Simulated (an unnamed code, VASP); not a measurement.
# W2N in two plane-wave programs

Wanted: the spread between two codes on one cell, functional and k mesh. The cell is taken from a series of runs on this material, whose earlier steps may have relaxed, scaled, displaced or heated it; both programs get it as it stands.

Program: the unnamed code. Level of theory: plane waves, with VASP 6.6.1 beside it; PBE. Results are calculated unless marked as measured.

### Step 1. Starting point

The cell holds 3 atoms: 1 N and 2 W. Cell: a = 2.780 Å, b = 2.738 Å, c = 29.624 Å, α = 90.0°, β = 90.0°, γ = 120.5°. Vacuum lies along c.

### Step 2. The unnamed code: zone-centre phonons, PBE

The unnamed code runs on its PAW soft_1 files.

Second derivatives magnify differences that forces hide, and they need a tight electronic threshold.

input.yaml

```yaml
crystal:
  lattice:
    - [2.7796736243, 0.0, 0.0]
    - [-1.3898368121, 2.3591226134, 0.0]
    - [0.0, 0.0, 29.6237063742]
  atoms:
    - { symbol: "N", position: [0.0, 0.0, 0.3375674831] }
    - { symbol: W, position: [0.335042004, 0.670084008, 0.3873220261] }
    - { symbol: W, position: [0.664957996, 0.329915992, 0.2878129401] }
  periodic: [true, true, false]
kpoints:
  mp_grid: { grid: [18, 18, 1] }
hamiltonian:
  xc: pbe
  pseudopotentials: { kind: paw, paw: { folder: soft_1 } }
scf:
  occupations: { method: methfessel_paxton, width: 0.2 }
output:
  eigenvalues: true
phonons:
  method: dfpt
```

The run is started by

```sh
> dft run input.yaml --threads 4 --pin off --max-ram 16384MiB --backend cpu --events-out ev --progress --plain --runs-dir out
```

Numbers of over 12 decimals in the logs are rounded to 6 here.

What it wrote:

```text
Warning: crystal.symmetry: narrowed to the stabiliser of the run's FFT grids — unitary ops 4 → 2. A phonons.method: dfpt run fills in the rows of the dynamical matrix that it does not solve by its symmetry operations, which is exact only for operations that map its FFT grids onto themselves: filled in by any other, the frequencies could depend on the order in which like atoms are typed, or, by more than the grids' own error, on where the crystal sits among the grids' points. Excluded: 2 operations. The run can therefore solve more perturbations, solve them on more k-points, or both, and cost more. [rest of the remark cut]
Engine: dft, aarch64-unknown-linux-gnu
Pseudopotentials: kind: paw
Pseudopotential: N, paw, valence charge 5, recommended cutoff 420 eV (normal), soft_1/N.paw
Pseudopotential: W, paw, valence charge 14, recommended cutoff 420 eV (normal), soft_1/W.paw
Functional definition: PBE
  parameter kappa = 0.804
  parameter beta = 0.066725
  exchange = pbe_x(kappa = kappa, mu = beta*pi^2/3)
  correlation = pbe_c(beta = beta)
Crystal: 3 atoms, lattice volume = 194.260 Å³
Basis set: ecut = 420 eV, 3805 PW (Γ), exchange–correlation on 40×40×400 points (8 copies of the dense FFT grid, shifted against one another)
Bands: 21, of which v1, the nominal top of the filled ones, is band 17 counted from 1 (16 counted from 0)
Symmetry: 4 space group operations
k-points: 91 of 324 (irreducible under 2 space group operations, time reversal used)
Non-local potential: N, projectors of the file, l = 0: 2, l = 1: 2, l = 2: 1
Non-local potential: W, projectors of the file, l = 0: 3, l = 1: 2, l = 2: 2, l = 3: 1
PAW form: soft (Blöchl's): semilocal exchange-correlation on the pseudo side does not see the compensation charge
PAW one-centre angular grid: N, 110 points (default); XC on 64 Gauss nodes
PAW one-centre angular grid: W, 590 points (default); XC on 64 Gauss nodes
Initial density: superposition of atomic densities (neutral atoms: chi_scale 0, normalization atom)
Initial wavefunctions: pseudopotential atomic-orbital guess
Functional: x = pbe(κ = 0.804, μ = 0.219515), c = pbe(β = 0.066725)
SCF iter   1: F=—  HF=-21154.782264 eV  |F-HF|=—  |Δ(HF+E_count)|=         —  Δρ=5.51e-2  dr2=7.87e0  ethr=3.10e-3  ⟨swp⟩=11.8  Hψ=15970  notcnv=0
preconditioner: auto → LDOS  [metal: Δε(μ)=0.026 eV  Ē_g=8.292 eV  σ=0.200 eV  W_gap=0.11  n_scr=18 (ndim 8)  ℏωp=11.0 eV  f_vac=0.737  D(μ)=2.43/eV (n_scr^D=14)  β→1.0]
SCF iter   2: F=—  HF=-21153.176423 eV  |F-HF|=—  |Δ(HF+E_count)|=    1.61e0  S|Δr|=    0.00e0  Δρ=2.35e-2  dr2=8.01e-1  ethr=3.10e-3  ⟨swp⟩=4.2  Hψ=6408  notcnv=0  defer=23
SCF iter   3: F=—  HF=-21152.944924 eV  |F-HF|=—  |Δ(HF+E_count)|=   2.31e-1  S|Δr|=    0.00e0  Δρ=4.38e-3  dr2=4.40e-2  ethr=2.43e-3  ⟨swp⟩=3.3  Hψ=5109  notcnv=0
SCF iter   4: F=—  HF=-21152.944023 eV  |F-HF|=—  |Δ(HF+E_count)|=   9.02e-4  S|Δr|=    0.00e0  Δρ=1.53e-3  dr2=8.08e-3  ethr=1.33e-4  ⟨swp⟩=3.4  Hψ=4199  notcnv=0
SCF iter   5: F=—  HF=-21152.942831 eV  |F-HF|=—  |Δ(HF+E_count)|=   1.19e-3  S|Δr|=    0.00e0  Δρ=4.72e-4  dr2=4.38e-4  ethr=2.45e-5  ⟨swp⟩=3.8  Hψ=4423  notcnv=0
SCF iter   6: F=—  HF=-21152.942960 eV  |F-HF|=—  |Δ(HF+E_count)|=   1.29e-4  S|Δr|=    0.00e0  Δρ=1.33e-4  dr2=7.68e-5  ethr=1.33e-6  ⟨swp⟩=3.8  Hψ=4555  notcnv=0
SCF iter   7: F=—  HF=-21152.942983 eV  |F-HF|=—  |Δ(HF+E_count)|=   2.32e-5  S|Δr|=    0.00e0  Δρ=3.82e-5  dr2=5.94e-6  ethr=2.33e-7  ⟨swp⟩=3.7  Hψ=3763  notcnv=0
SCF iter   8: F=—  HF=-21152.942980 eV  |F-HF|=—  |Δ(HF+E_count)|=   2.91e-6  S|Δr|=    0.00e0  Δρ=9.55e-6  dr2=2.27e-7  ethr=1.80e-8  ⟨swp⟩=3.8  Hψ=4549  notcnv=0
SCF iter   9: F=—  HF=-21152.942960 eV  |F-HF|=—  |Δ(HF+E_count)|=   2.00e-5  S|Δr|=    0.00e0  Δρ=1.89e-6  dr2=1.30e-8  ethr=6.86e-10  ⟨swp⟩=3.9  Hψ=4461  notcnv=0
SCF iter  10: F=—  HF=-21152.942960 eV  |F-HF|=—  |Δ(HF+E_count)|=   2.15e-8  S|Δr|=    0.00e0  Δρ=4.90e-7  dr2=3.50e-10  ethr=3.94e-11  ⟨swp⟩=4.4  Hψ=4729  notcnv=0
SCF iter  11: F=—  HF=-21152.942960 eV  |F-HF|=—  |Δ(HF+E_count)|=   5.36e-9  S|Δr|=    0.00e0  Δρ=1.15e-7  dr2=1.57e-11  ethr=1.06e-12  ⟨swp⟩=4.3  Hψ=5227  notcnv=0
SCF iter  12: F=-21152.942960 eV  HF=-21152.942960 eV  |F-HF|=2.91e-11  |Δ(HF+E_count)|=  2.95e-10  S|Δr|=    0.00e0  Δρ=1.85e-8  dr2=3.95e-13  ethr=1.00e-12  ⟨swp⟩=15.9  Hψ=16324  notcnv=0
SCF 1 converged in 12 iterations: F = -21152.942960 eV  dr2 = 3.95e-13
  greatest PAW one-centre occupation: 0.999 electrons in one spin orbital (limit 2), on the W atom at site 2 (counted from 0), in its partial waves of l = 0
DFPT response loops at Γ: preconditioner auto → none (partly filled bands, converged f_vac=0.740); β = 0.50; Broyden in place of MSR1
SCF converged after 12 iterations
Stability not checked: this state was not tested for a lower state beside it, because cold or Methfessel-Paxton smearing, or corrected tetrahedra, fill the levels in a way that the test cannot read (fill_not_monotonic; see scf.lower_state_search)
Free energy (F): -21152.942960 eV
Harris-Foulkes:  -21152.942960 eV  (|F-HF|=2.91e-11)
Internal energy: -21152.944818 eV  (E = F + TS)
E sigma→0 (E₀):  -21152.943425 eV
Entropy (-TS):   0.001857 eV (0.619 meV/atom)
Fermi energy:    -5.333101 eV
--- Per-component energies (eV) ---
  E_band       = -1032.100461
  E_kinetic    = 971.527204
  E_local      = -87713.019164  (includes V_loc(G=0)·N_el)
  E_nonlocal   = -15.055991
  E_hartree    = 43302.027793
  E_xc         = -592.459297
  E_vxc        = -534.915452  (∫ρ·V_xc dr)
  E_paw        = -17283.555128  (= ΣΔE_a)
  E_vpaw       = -344.693779  (= ΣTr[D̂ρ^β])
  E_aug_tail   = 0.001134  (compensation charges beyond the density's cutoff)
  E_ewald      = 40177.588631
  E_smearing   = 0.001857  (= −TS)
  E_closure    = 0.000000  (closes the sum)
  Σ components = -21152.942960   (vs F -21152.942960, Δ=0.00e0)
--- Band table (eV; the first three rows and the last of 91) ---
  k-point 0: bands = [... 13 lower, -6.7148, -6.6953, -6.5570, -6.5553, -6.0665, -4.8278, -4.4371, -3.5003]
  k-point 1: bands = [... 13 lower, -7.0203, -6.6219, -6.5702, -6.4257, -5.9636, -4.8443, -4.5934, -3.4414]
  k-point 2: bands = [... 13 lower, -7.5686, -6.7152, -6.4347, -6.0412, -5.8696, -4.8622, -4.8151, -3.3384]
  k-point 90: bands = [... 13 lower, -7.2930, -7.1011, -6.6992, -5.2241, -4.0974, -3.6002, -2.2729, -1.9364]
--- Phonons (Γ-DFPT): 9 representative perturbations + reference, on 91 of 324 k-points (Σ response iterations 48) ---
  ASR residual: 3.862e-5 → 0.000e0 eV/Å²; symmetrization residual: 4.374e-6 eV/Å²
  The last average, over the group as it would stand without the narrowing to the FFT grids, took up to 1.181e-6 eV/Å² of the zone centre's force constants
  ASR residual per site (eV/Å²): 3.70e-5 3.86e-5 3.63e-5
  Γ frequencies (cm⁻¹): 0.00 0.00 0.00 85.56 90.26 155.46 317.03 328.27 562.52
  non-analytic LO–TO correction: not included (Born effective charges unavailable; polar crystals: no LO–TO splitting at Γ)
```

It took 2.3 min on 4 threads of Arm Neoverse V1, shared host; peak memory 1.3 GiB.

Reading the cycles: dr2 is the Hartree energy of the density residual (eV), the measure of convergence; HF is the Harris–Foulkes estimate of the energy, which meets the free energy F at convergence.

(Continued in part 2 of 2.)

[Lines on the potential files, build, host, timing and source positions are cut from VASP's logs without a mark.]

[Logs are printed without paths, hosts, clocks, repeated set-up lines and the standing remarks that a program may print on its own settings, such as how far it seeks lower states.]

[Hosts, paths, dates, database ids (printed as entryN), source tags and the programs' standing remarks are cut or masked in the printed files.]

[VASP runs that did not converge can be left out without a line of their own.]
